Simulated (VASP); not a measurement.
Calculation: PBEsol GGA, VASP's PBE PAW potentials (set 64) (plane waves; VASP). For the first row: Numerical set-up: 400 eV cut-off, 5×12×12 Γ-centred mesh, tetrahedra with Blöchl corrections, potentials P Pd.

| system | energy (eV/atom) |
|---|---|
| PPd₆ (space group Amm2) | -6.1213 |
| P (black) | -5.7620 |
| Pd (fcc) | -5.9608 |

The references are the elements' solids at the same level; no temperature or zero-point terms are added. Without a dispersion term in the relaxation, distances and binding between the weakly bound layers, chains or molecules are unreliable, and so is what depends on them.

Problem. What is the formation energy per atom of PPd6?

Solution. The references average (1×(-5.7620) + 6×(-5.9608))/7 = -5.9324 eV, so the formation energy is -6.1213 − (-5.9324) = -0.189 eV/atom.
